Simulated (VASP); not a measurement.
Method: r2SCAN meta-GGA, VASP's PBE PAW potentials (set 64) (plane waves; VASP). For the first row: Numerical set-up: 520 eV cut-off, 8×8×8 Γ-centred mesh, Gaussian smearing of 0.050 eV, potentials Zn Te.

```tsv
system	energy (eV/atom)
ZnTe (zinc blende)	-17.7282
Zn atom	-7.4382
Te atom	-23.1488
```

Atoms are spin-polarised in a large box without symmetry, with the spin fixed by Hund's rule, and may not be in the lowest state of each functional; no zero-point energy is added.  Spin-orbit coupling is left out, which shifts such energies by up to tenths of an eV for the heavy elements here.

Task: What is the cohesive energy per atom of ZnTe?

Result: The references average (1×(-7.4382) + 1×(-23.1488))/2 = -15.2935 eV, so the cohesive energy is -15.2935 − (-17.7282) = 2.435 eV/atom.
